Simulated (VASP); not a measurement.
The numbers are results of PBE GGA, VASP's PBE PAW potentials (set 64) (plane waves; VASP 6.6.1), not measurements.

VASP ran on this input.

**KPOINTS**
```
Regular mesh
0
gamma
  7 7 1
```

INCAR:
```
ALGO = Normal
EDIFF = 1E-6
ENCUT = 180
GGA = PE
ISIF = 2
ISMEAR = 0
LASPH = T
LCHARG = F
LMAXMIX = 4
LREAL = Auto
LWAVE = F
NELM = 100
PREC = Accurate
SIGMA = 0.01
SYSTEM = CdI2
```

POSCAR:
```
CdI2
1
    4.2464560000     0.0000000000     0.0000000000
   -2.1232280000     3.6775390000     0.0000000000
    0.0000000000     0.0000000000    36.0090620000
Cd I
5 10
Direct
  0.6666670000   0.3333330000   0.8001500000
  0.3333330000   0.6666670000   0.1998500000
  0.0000000000   0.0000000000   0.4000600000
  0.0000000000   0.0000000000   0.5999400000
  0.0000000000   0.0000000000   0.0000000000
  0.6666670000   0.3333330000   0.9526800000
  0.3333330000   0.6666670000   0.0473200000
  0.6666670000   0.3333330000   0.1525600000
  0.3333330000   0.6666670000   0.8474400000
  0.3333330000   0.6666670000   0.4473100000
  0.6666670000   0.3333330000   0.5526900000
  0.6666670000   0.3333330000   0.3526800000
  0.3333330000   0.6666670000   0.6473200000
  0.0000000000   0.0000000000   0.7528000000
  0.0000000000   0.0000000000   0.2472000000
```

POTCAR, in this order: Cd I (PBE.64 set). Program: vasp_std.

The run wrote:

**OUTCAR**
```
 ion  position               nearest neighbor table
   1  0.667  0.333  0.800-   9 2.99   9 2.99   9 2.99  14 2.99  14 2.99  14 2.99
   2  0.333  0.667  0.200-   8 2.99   8 2.99   8 2.99  15 2.99  15 2.99  15 2.99
   3  0.000  0.000  0.400-  10 2.98  10 2.98  10 2.98  12 2.99  12 2.99  12 2.99
   4  0.000  0.000  0.600-  11 2.98  11 2.98  11 2.98  13 2.99  13 2.99  13 2.99
   5  0.000  0.000  0.000-   6 2.99   7 2.99   6 2.99   7 2.99   6 2.99   7 2.99
   6  0.667  0.333  0.953-   5 2.99   5 2.99   5 2.99
   7  0.333  0.667  0.047-   5 2.99   5 2.99   5 2.99
   8  0.667  0.333  0.153-   2 2.99   2 2.99   2 2.99
   9  0.333  0.667  0.847-   1 2.99   1 2.99   1 2.99
  10  0.333  0.667  0.447-   3 2.98   3 2.98   3 2.98
  11  0.667  0.333  0.553-   4 2.98   4 2.98   4 2.98
  12  0.667  0.333  0.353-   3 2.99   3 2.99   3 2.99
  13  0.333  0.667  0.647-   4 2.99   4 2.99   4 2.99
  14  0.000  0.000  0.753-   1 2.99   1 2.99   1 2.99
  15  0.000  0.000  0.247-   2 2.99   2 2.99   2 2.99
  LATTYP: Found a hexagonal cell.
 ALAT       =     4.2464560000
 C/A-ratio  =     8.4797916192
 Subroutine PRICEL returns:
 Original cell was already a primitive cell.
 Subroutine GETGRP returns: Found 12 space group operations
The static configuration has the point symmetry D_3d.
The dynamic configuration has the point symmetry D_3d.
 Subroutine INISYM returns: Found 12 space group operations
 Subroutine IBZKPT returns following result:
 Found      8 irreducible k-points:

 Following reciprocal coordinates:
            Coordinates               Weight
  0.000000  0.000000  0.000000      1.000000
  0.142857  0.000000  0.000000      6.000000
  0.285714  0.000000  0.000000      6.000000
  0.428571 -0.000000  0.000000      6.000000
  0.142857  0.142857  0.000000      6.000000
  0.285714  0.142857  0.000000     12.000000
  0.428571  0.142857  0.000000      6.000000
  0.285714  0.285714  0.000000      6.000000
   k-points           NKPTS =      8   k-points in BZ     NKDIM =      8   number of bands    NBANDS=     78
   number of dos      NEDOS =    301   number of ions     NIONS =     15
...
```

**OSZICAR**
```
       N       E                     dE             d eps       ncg     rms          rms(c)
DAV:   1     0.568355802328E+03    0.56836E+03   -0.31060E+04  1272   0.605E+02
DAV:   2     0.131549282225E+02   -0.55520E+03   -0.53782E+03  1552   0.183E+02
DAV:   3    -0.226903511419E+02   -0.35845E+02   -0.35651E+02  1400   0.489E+01
DAV:   4    -0.233494876721E+02   -0.65914E+00   -0.65853E+00  1434   0.731E+00
DAV:   5    -0.233647295488E+02   -0.15242E-01   -0.15240E-01  1416   0.105E+00    0.292E+01
DAV:   6    -0.181678001574E+02    0.51969E+01   -0.15462E+01  1278   0.195E+01    0.114E+01
DAV:   7    -0.181708733438E+02   -0.30732E-02   -0.35280E+00  1362   0.647E+00    0.487E+00
DAV:   8    -0.182202898094E+02   -0.49416E-01   -0.11070E-01  1368   0.107E+00    0.223E+00
DAV:   9    -0.182342058350E+02   -0.13916E-01   -0.11684E-02  1412   0.312E-01    0.368E-01
DAV:  10    -0.182350172414E+02   -0.81141E-03   -0.10257E-03  1376   0.129E-01    0.105E-01
DAV:  11    -0.182350540492E+02   -0.36808E-04   -0.21629E-04  1408   0.464E-02    0.392E-02
DAV:  12    -0.182350610242E+02   -0.69750E-05   -0.32429E-05  1392   0.163E-02    0.212E-02
DAV:  13    -0.182350611288E+02   -0.10453E-06   -0.14593E-06   928   0.439E-03
   1 F= -.18235061E+02 E0= -.18235061E+02  d E =-.189635E-23
```

File OUTCAR:
```
------------------------ aborting loop because EDIFF is reached ----------------------------------------
  FORCE on cell =-STRESS in cart. coord.  units (eV):
  Direction    XX          YY          ZZ          XY          YZ          ZX
  --------------------------------------------------------------------------------------
  Total     -153.2868627   -153.2868817   -154.7714078      0.0000000     -0.0000000      0.0000000
  in kB     -436.7368062   -436.7368603   -440.9664936      0.0000000     -0.0000000      0.0000000
  external PRESSURE =    -438.1467200 kB  Pullay stress =       0.0000000 kB
  volume of cell :      562.34
      direct lattice vectors                 reciprocal lattice vectors
     4.246456000  0.000000000  0.000000000     0.235490489  0.135960489  0.000000000
    -2.123228000  3.677539000  0.000000000     0.000000000  0.271920978  0.000000000
     0.000000000  0.000000000 36.009062000     0.000000000  0.000000000  0.027770787
  FREE ENERGIE OF THE ION-ELECTRON SYSTEM (eV)
  ---------------------------------------------------
  free  energy   TOTEN  =       -18.2350611288 eV

  energy  without entropy=      -18.2350611288  energy(sigma->0) =      -18.23506113
```
(Selected blocks of OUTCAR.)

At this cut-off the stress carries a Pulay error, which pulls relaxed volumes low.

The structure comes from a computed database's CdI2 entry; how it stands against other phases isn't given here. The cell was not relaxed at this level. The run is one of a series of settings (ENCUT = 180 against the base run), some of them coarse on purpose.
